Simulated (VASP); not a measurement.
# SnTeS4 (P-6m2) in VASP: notebook

The runs below take SnTeS4 through relaxation of cell and atoms, with PBE.

All numbers are computed with VASP 6.6.1; they aren't measurements. Logs are shortened: lines on timing, memory, paths and dates and some standing lists are left out, and cuts for length are marked.

## 1. The structure

Symmetry: P-6m2, No. 187, hexagonal system. Conventional cell: a = 6.176 Å, b = 6.176 Å, c = 4.929 Å, α = 90.00°, β = 90.00°, γ = 120.00°. Sn (site symmetry -6m2) is surrounded by 15 S at 3.57 to 3.95 Å and 3 Te at 3.57 Å. Around Te (site symmetry -6m2) lie 6 S at 3.05 Å. S (site symmetry -6m2) is surrounded by 6 S at 3.03 Å. S (site symmetry mm2) is surrounded by 6 S at 3.03 to 3.11 Å and 2 Te at 3.05 Å.

The cell was built by a generator and needn't be a form met in nature.

## 2. Relaxation of cell and atoms, PBE

INCAR reads:

```
PREC = Normal ; ENCUT = 520
EDIFF = 1E-4 ; ISMEAR = 0
SIGMA = 0.15 ; LREAL = False
LASPH = True ; NELM = 60
ALGO = Fast ; ISIF = 3
LWAVE = False ; LCHARG = False
GGA = PE ; IBRION = 2
NSW = 24 ; EDIFFG = -0.08
```

KPOINTS reads:

```
Automatic mesh
0
Gamma
  3 3 3
```

POSCAR reads:

```
SnTeS4
1.0
    6.1764164100      0.0000000000      0.0000000000
   -3.0882082000      5.3489335100      0.0000000000
    0.0000000000      0.0000000000      4.9288900900
Sn Te S
1 1 4
Direct
    0.6666666700      0.3333333300      0.0000000000
    0.0000000000      0.0000000000      0.0000000000
    0.3333333300      0.6666666700      0.0000000000
    0.6644266600      0.8322133300      0.5000000000
    0.1677866700      0.8322133300      0.5000000000
    0.1677866700      0.3355733400      0.5000000000
```

Potentials or basis: VASP PAW PBE potentials, release 64 (Sn_d, Te, S).

On the command line:

```
$ cat potpaw_PBE.64/Sn_d/POTCAR potpaw_PBE.64/Te/POTCAR potpaw_PBE.64/S/POTCAR > POTCAR
$ mpirun -np 1 vasp_std > vasp.out
```

OUTCAR:

```text
PREC = Normal
   ENCUT = 520
   EDIFF = 1E-4
   ISMEAR = 0
   LREAL = False
   LASPH = True
   NELM = 60
   ISIF = 3
   GGA = PE
   IBRION = 2
   NSW = 24
   EDIFFG = -0.08

 ion  position               nearest neighbor table
   1  0.667  0.333  0.000-   2 3.57   2 3.57   2 3.57
   2  0.000  0.000  0.000-   6 3.05   6 3.05   5 3.05   5 3.05   4 3.05   4 3.05   1 3.57   1 3.57
                             1 3.57
   3  0.333  0.667  0.000-
   4  0.664  0.832  0.500-   2 3.05   2 3.05
   5  0.168  0.832  0.500-   2 3.05   2 3.05
   6  0.168  0.336  0.500-   2 3.05   2 3.05

  LATTYP: Found a hexagonal cell.
 ALAT       =     6.1764164100
 C/A-ratio  =     0.7980177765

  Lattice vectors:

 A1 = (   6.1764164100,   0.0000000000,   0.0000000000)
 A2 = (  -3.0882082000,   5.3489335100,   0.0000000000)
 A3 = (   0.0000000000,   0.0000000000,   4.9288900900)

Analysis of symmetry for initial positions (statically):
=====================================================================
 Subroutine PRICEL returns:
 Original cell was already a primitive cell.

 Routine SETGRP: Setting up the symmetry group for a
 hexagonal supercell.

 Subroutine GETGRP returns: Found 12 space group operations
 (whereof 12 operations were pure point group operations)
 out of a pool of 24 trial point group operations.

The static configuration has the point symmetry D_3h.

Analysis of symmetry for dynamics (positions and initial velocities):
=====================================================================
 Subroutine PRICEL returns:
 Original cell was already a primitive cell.

 Routine SETGRP: Setting up the symmetry group for a
 hexagonal supercell.

 Subroutine GETGRP returns: Found 12 space group operations
 (whereof 12 operations were pure point group operations)
 out of a pool of 24 trial point group operations.

The dynamic configuration has the point symmetry D_3h.

 Subroutine INISYM returns: Found 12 space group operations
 (whereof 12 operations are pure point group operations),
 and found     1 'primitive' translations

----------------------------------------------------------------------------------------

                                     Primitive cell

  volume of cell :     162.8369

  direct lattice vectors                    reciprocal lattice vectors
     6.176416410  0.000000000  0.000000000     0.161906182  0.093476578  0.000000000
    -3.088208200  5.348933510  0.000000000     0.000000000  0.186953156  0.000000000
     0.000000000  0.000000000  4.928890090     0.000000000  0.000000000  0.202885433

  length of vectors
     6.176416410  6.176416403  4.928890090     0.186953156  0.186953156  0.202885433

  position of ions in fractional coordinates (direct lattice)
     0.666666670  0.333333330  0.000000000
     0.000000000  0.000000000  0.000000000
     0.333333330  0.666666670  0.000000000
     0.664426660  0.832213330  0.500000000
     0.167786670  0.832213330  0.500000000
     0.167786670  0.335573340  0.500000000

  ion indices of the primitive-cell ions
   primitive index   ion index
                 1           1
                 2           2
                 3           3
                 4           4
                 5           5
                 6           6

----------------------------------------------------------------------------------------

 KPOINTS: Automatic mesh

Automatic generation of k-mesh.
 Grid dimensions read from file:
 generate k-points for:    3    3    3

 Generating k-lattice:

  Cartesian coordinates                     Fractional coordinates (reciprocal lattice)
     0.053968727  0.031158859  0.000000000     0.333333333  0.000000000  0.000000000
     0.000000000  0.062317719  0.000000000     0.000000000  0.333333333  0.000000000
     0.000000000  0.000000000  0.067628478     0.000000000  0.000000000  0.333333333

  Length of vectors
     0.062317719  0.062317719  0.067628478

  Shift w.r.t. Gamma in fractional coordinates (k-lattice)
     0.000000000  0.000000000  0.000000000

 Subroutine IBZKPT returns following result:
[... 40 lines left out ...]
 conjugate gradient relaxation of ions
 non-spin polarized calculation
 RMM-DIIS sequential band-by-band and
 Gauss-broadening in eV      SIGMA  =   0.15
  energy-cutoff  :      520.00
  volume of cell :      162.84
 maximum number of plane-waves:      4401
   NGX = 23   NGY = 23   NGZ = 19

--------------------------------------- Ionic step        1  -------------------------------------------

 number of electron      43.9999992 magnetization

 Free energy of the ion-electron system (eV)
  ---------------------------------------------------
  ext. energy  EPLUGINS =         0.00000000
  ---------------------------------------------------
  free energy    TOTEN  =       -18.37171853 eV

  energy without entropy =      -18.32441795  energy(sigma->0) =      -18.34806824

 E-fermi :   4.2833     XC(G=0):  -9.1697

 val. band max:        4.1467719900   @ k =   0.3333   0.0000   0.0000
 cond. band min:       4.2876825362   @ k =   0.3333   0.0000   0.0000
 fundamental gap:      0.1409105462
 Fermi energy:         4.2833132404

 k-point     1 :       0.0000    0.0000    0.0000
  band No.  band energies     occupation
      1     -18.4141      2.00000
      2     -18.3838      2.00000
      3     -18.3838      2.00000
      4     -18.3045      2.00000
      5     -18.3045      2.00000
      6      -9.5926      2.00000
[... 18 lines left out ...]
     25       4.7689      0.00000
     26       5.6106      0.00000
[... 325 lines left out ...]
 POSITION                                       TOTAL-FORCE (eV/Angst)
 -----------------------------------------------------------------------------------
      2.85458      1.64809      4.54311         0.000000     -0.000000      0.000000
     -2.85458      4.94427      4.54311         0.000000     -0.000000      0.000000
     -0.00000      3.29618      4.54311         0.000000     -0.000000      0.000000
      1.40960      4.11001      2.27156        -0.100627     -0.058097     -0.000000
     -1.40960      4.11001      2.27156         0.100627     -0.058097     -0.000000
      0.00000      1.66852      2.27156         0.000000      0.116194      0.000000
 -----------------------------------------------------------------------------------
    total drift:                               -0.000001      0.000001      0.000000

  FREE ENERGIE OF THE ION-ELECTRON SYSTEM (eV)
  ---------------------------------------------------
  free  energy   TOTEN  =       -19.5605665964 eV

  energy  without entropy=      -19.5378241161  energy(sigma->0) =      -19.54919536

--------------------------------------- Ionic step        6  -------------------------------------------

 number of electron      43.9999990 magnetization

 Free energy of the ion-electron system (eV)
  ---------------------------------------------------
  ext. energy  EPLUGINS =         0.00000000
  ---------------------------------------------------
  free energy    TOTEN  =       -19.56161857 eV

  energy without entropy =      -19.53835054  energy(sigma->0) =      -19.54998456

 E-fermi :   7.0923     XC(G=0): -10.2624

 val. band max:        6.8139423408   @ k =   0.0000   0.0000   0.3333
 cond. band min:       7.1691559961   @ k =   0.3333   0.0000   0.0000
 fundamental gap:      0.3552136554
 Fermi energy:         7.0923244854

 k-point     1 :       0.0000    0.0000    0.0000
  band No.  band energies     occupation
      1     -15.2556      2.00000
      2     -15.2305      2.00000
      3     -15.2305      2.00000
      4     -15.1874      2.00000
      5     -15.1874      2.00000
      6      -8.6756      2.00000
[... 18 lines left out ...]
     25       7.7713      0.00000
     26       8.8669      0.00000
[... 165 lines left out ...]
 POSITION                                       TOTAL-FORCE (eV/Angst)
 -----------------------------------------------------------------------------------
      2.84873      1.64472      0.00000         0.000000     -0.000000     -0.000000
      0.00000     -0.00000      0.00000         0.000000      0.000000     -0.000000
     -0.00000      3.28943      0.00000         0.000000      0.000000     -0.000000
      1.40354      4.09977      2.27701        -0.059718     -0.034478     -0.000000
     -1.40354      4.09977      2.27701         0.059718     -0.034478     -0.000000
      0.00000      1.66877      2.27701         0.000000      0.068956      0.000000
 -----------------------------------------------------------------------------------
    total drift:                               -0.000001      0.000001      0.000000

  FREE ENERGIE OF THE ION-ELECTRON SYSTEM (eV)
  ---------------------------------------------------
  free  energy   TOTEN  =       -19.5616185719 eV

  energy  without entropy=      -19.5383505433  energy(sigma->0) =      -19.54998456

 reached required accuracy - stopping structural energy minimisation
```

Wall time 34 s (1 thread of Intel Xeon 6975P-C (Granite Rapids), shared host); peak memory 0.2 GiB.

Results:

```yaml
Free_energy: -19.5616 eV
Relaxed_volume: 21.34 Å³/atom
Relaxed_cell: a = 5.697 Å, b = 5.697 Å, c = 4.554 Å, α = 90.00°, β = 90.00°, γ = 120.00°
Space_group_after_relaxing_to_0.05_Å: P-6m2 (No. 187)
Energy_gained_by_relaxing: 198.3 meV/atom
Ionic_steps: 6
Pressure_after_relaxing: -0.2 GPa
Largest_force_after_relaxing: 0.069 eV/Å
Band_gap_on_the_k_mesh: none (metal or under the smearing width)
```

Forces in eV/Å, atoms in the order of the input:
```
Sn   0.000  0.000  0.000
Te   0.000  0.000  0.000
S    0.000  0.000  0.000
S   -0.060 -0.034  0.000
S    0.060 -0.034  0.000
S    0.000  0.069  0.000
```

Step by step:
```tsv
step	energy change (eV)	largest force (eV/Å)	pressure (GPa)	volume (Å³)
1	0.0000	0.0402	-8.60	162.84
2	-1.1641	0.2019	-1.33	130.85
3	-1.1739	0.2373	0.09	128.27
4	-1.1734	0.2312	-0.51	128.90
5	-1.1888	0.1162	-0.30	128.24
6	-1.1899	0.0690	-0.24	128.02
```

Final structure:
```xyz
6
Lattice="5.6975 0.0000 0.0000 -2.8487 4.9341 0.0000 0.0000 0.0000 4.5540" Properties=species:S:1:pos:R:3 pbc="T T T"
Sn    2.8487    1.6447    0.0000
Te    0.0000    0.0000    0.0000
S     0.0000    3.2894    0.0000
S     1.4035    4.0998    2.2770
S    -1.4035    4.0998    2.2770
S     0.0000    1.6688    2.2770
```

Levels at points of the mesh, in eV from the Fermi level:
| k point | band 19 | band 20 | band 21 | band 22 | band 23 | band 24 | band 25 | band 26 |
| --- | --- | --- | --- | --- | --- | --- | --- | --- |
| (0.00, 0.00, 0.00) | -2.56 | -2.56 | -0.89 | -0.89 | 0.50 | 0.68 | 0.68 | 1.77 |

Caveat: the k mesh is coarse (spacing up to 0.42 Å⁻¹), so the values aren't converged; the volume moved by over 15 % at a fixed basis, so the end points are rough; the relaxation stopped at a loose force limit of 0.08 eV/Å, so its end isn't a converged minimum.

## 3. Relaxation of cell and atoms, PBE

This run uses another cell than the first one, of 34.90 Å³/atom, 1.286 times its volume.

INCAR is that of step 2.

KPOINTS reads:

```
Automatic mesh
0
Gamma
  5 5 1
```

POSCAR reads:

```
SnTeS4
1.0
    3.2906982100      0.0000000000      0.0000000000
   -1.6453491100      2.8498282500      0.0000000000
    0.0000000000      0.0000000000     22.3321480800
Sn Te S
1 1 4
Direct
    0.0000000000      0.0000000000      0.4507861400
    0.6666666700      0.3333333300      0.1510838300
    0.6666666700      0.3333333300      0.5228973000
    0.0000000000      0.0000000000      0.0793617600
    0.0000000000      0.0000000000      0.2228327200
    0.6666666700      0.3333333300      0.3786432700
```

Potentials or basis: VASP PAW PBE potentials, release 64 (Sn_d, Te, S).

On the command line:

```
$ cat potpaw_PBE.64/Sn_d/POTCAR potpaw_PBE.64/Te/POTCAR potpaw_PBE.64/S/POTCAR > POTCAR
$ mpirun -np 1 vasp_std > vasp.out
```

Wall time 51 s (1 thread of Intel Xeon 6975P-C (Granite Rapids), shared host); peak memory 0.21 GiB.

The run converged. Its results:

```
Free energy                            : -22.7128 eV
Relaxed volume                         : 43.71 Å³/atom
Relaxed cell                           : a = 3.654 Å, b = 3.654 Å, c = 22.683 Å, α = 90.00°, β = 90.00°, γ = 120.00°
Space group after relaxing (to 0.05 Å) : P3m1 (No. 156)
Energy gained by relaxing              : 400.1 meV/atom
Ionic steps                            : 6
Largest force after relaxing           : 0.056 eV/Å
Band gap on the k mesh                 : 0.91 eV, indirect (least direct gap 1.05 eV)
```

Forces in eV/Å, atoms in the order of the input:
```
Sn   0.000  0.000 -0.002
Te   0.000  0.000  0.006
S    0.000  0.000 -0.003
S    0.000  0.000 -0.056
S    0.000  0.000  0.049
S    0.000  0.000  0.006
```

Step by step:
```csv
step,energy change (eV),largest force (eV/Å),pressure (GPa),volume (Å³)
1,0.0000,3.2903,14.52,209.43
2,-0.8028,2.0825,-5.05,320.39
3,-2.1713,1.3139,-0.61,260.60
4,-2.1725,1.2603,-0.15,258.80
5,-2.3995,0.0908,0.08,262.41
6,-2.4003,0.0559,0.09,262.25
```

Final structure:
```
Sn Te S
1.0
     3.65381    0.00000    0.00000
    -1.82691    3.16429    0.00000
     0.00000    0.00000   22.68273
Sn Te S
1 1 4
Cartesian
  0.0000 0.0000 10.2259
  1.8269 1.0548 3.4267
  1.8269 1.0548 11.8368
  0.0000 0.0000 1.7219
  0.0000 0.0000 5.1318
  1.8269 1.0548 8.6130
```

Levels at points of the mesh, in eV from the valence-band top:
```csv
k point,band 19,band 20,band 21,band 22,band 23,band 24,band 25,band 26
"(0.00, 0.00, 0.00)",-0.21,-0.21,-0.08,-0.08,0.97,1.75,1.75,2.30
```

Caveat: the k mesh is coarse (spacing up to 0.44 Å⁻¹), so the values aren't converged; the volume moved by over 15 % at a fixed basis, so the end points are rough; spin-orbit coupling is left out, which moves the levels of the heavy elements; without dispersion, layers of such crystals drift apart on relaxing, which shifts levels and gaps; volumes and pressures include the vacuum; the relaxation stopped at a loose force limit of 0.08 eV/Å, so its end isn't a converged minimum.

## 4. Relaxation of cell and atoms, PBE

This run uses another cell than the first one, of 30.24 Å³/atom, 1.114 times its volume.

INCAR is that of step 3.

KPOINTS reads:

```
Automatic mesh
0
Gamma
  3 3 2
```

POSCAR reads:

```
SnTeS4
1.0
    5.0080323500      0.0000000000      0.0000000000
   -2.5040161800      4.3370832400      0.0000000000
    0.0000000000      0.0000000000      8.3543235700
Sn Te S
1 1 4
Direct
    0.0000000000      0.0000000000      0.0000000000
    0.0000000000      0.0000000000      0.5000000000
    0.3333333300      0.6666666700      0.7632275000
    0.6666666700      0.3333333300      0.7632275000
    0.6666666700      0.3333333300      0.2367725000
    0.3333333300      0.6666666700      0.2367725000
```

On the command line:

```
$ cat potpaw_PBE.64/Sn_d/POTCAR potpaw_PBE.64/Te/POTCAR potpaw_PBE.64/S/POTCAR > POTCAR
$ mpirun -np 1 vasp_std > vasp.out
```

Wall time 74 s (1 thread of Intel Xeon 6975P-C (Granite Rapids), shared host); peak memory 0.21 GiB.

Results (log left out):

- Free energy: -20.3306 eV
- Relaxed volume: 21.02 Å³/atom
- Relaxed cell: a = 4.493 Å, b = 4.493 Å, c = 7.214 Å, α = 90.00°, β = 90.00°, γ = 120.00°
- Space group after relaxing (to 0.05 Å): P6/mmm (No. 191)
- Energy gained by relaxing: 411.0 meV/atom
- Ionic steps: 11
- Pressure after relaxing: -0.1 GPa
- Largest force after relaxing: 0.073 eV/Å
- Band gap on the k mesh: none (metal or under the smearing width)

Forces in eV/Å, atoms in the order of the input:
```
Sn   0.000  0.000  0.000
Te   0.000  0.000  0.000
S    0.000  0.000 -0.073
S    0.000  0.000 -0.073
S    0.000  0.000  0.073
S    0.000  0.000  0.073
```

Stress tensor (GPa, compression positive):
```
-0.25  0.00  0.00
 0.00 -0.25  0.00
 0.00  0.00  0.08
```

The path:
```
step  energy change (eV)  largest force (eV/Å)  pressure (GPa)  volume (Å³)
   1              0.0000                0.1327           -9.75       181.46
   2             -2.1523                0.3112           -2.84       137.23
   3             -2.2121                0.3294           -1.36       132.30
   4             -2.1080                0.3739            3.88       122.78
   5             -2.2166                0.3407           -0.50       130.49
   6             -2.3507                0.3807            0.13       127.33
   7             -2.3948                0.3854            0.85       124.64
   8             -2.3954                0.3820            0.94       124.20
   9             -2.4304                0.2619           -0.38       126.21
  10             -2.4367                0.1998           -0.73       127.32
  11             -2.4659                0.0733           -0.14       126.14
```

Final structure:
```
Sn Te S
1.0
     4.49323    0.00000    0.00000
    -2.24662    3.89126    0.00000
     0.00000    0.00000    7.21425
Sn Te S
1 1 4
Direct
  0.00000 0.00000 0.00000
  0.00000 0.00000 0.50000
  0.33333 0.66667 0.74801
  0.66667 0.33333 0.74801
  0.66667 0.33333 0.25199
  0.33333 0.66667 0.25199
```

Levels at points of the mesh, in eV from the Fermi level:
| k point | band 19 | band 20 | band 21 | band 22 | band 23 | band 24 | band 25 | band 26 |
| --- | --- | --- | --- | --- | --- | --- | --- | --- |
| (0.00, 0.00, 0.00) | -1.83 | -1.41 | -1.33 | -0.99 | -0.99 | 0.35 | 0.35 | 0.45 |
| (0.00, 0.00, 0.50) | -2.86 | -1.95 | -1.95 | -0.54 | -0.50 | 0.83 | 1.73 | 1.73 |

Caveat: the k mesh is coarse (spacing up to 0.48 Å⁻¹), so the values aren't converged; the volume moved by over 15 % at a fixed basis, so the end points are rough; the relaxation stopped at a loose force limit of 0.08 eV/Å, so its end isn't a converged minimum.

## 5. Summary

| k mesh | gap on the mesh (eV) | pressure (GPa) | relaxed volume (Å³/atom) | largest force (eV/Å) |
| --- | --- | --- | --- | --- |
| 3 × 3 × 3 | none | -0.2 | 21.34 | 0.07 |
| 5 × 5 × 1 | 0.91 | - | 43.71 | 0.06 |
| 3 × 3 × 2 | none | -0.1 | 21.02 | 0.07 |

Alike in all rows: task relaxation of cell and atoms; level PBE; potentials or basis VASP PAW PBE potentials, release 64 (Sn_d, Te, S); no spin polarisation; cell relaxed; cutoff (eV) 520; smearing gaussian 0.15 eV; the mesh is coarse, so values aren't converged.

Caveats: all runs use coarse meshes; the volume moved by over 15 % at a fixed basis, so the end points are rough; the relaxation stopped at a loose force limit of 0.08 eV/Å, so its end isn't a converged minimum; spin-orbit coupling is left out, which moves the levels of the heavy elements (some runs); without dispersion, layers of such crystals drift apart on relaxing, which shifts levels and gaps (some runs); volumes and pressures include the vacuum (some runs).

Absolute energies hang on the potentials; compare differences alone.
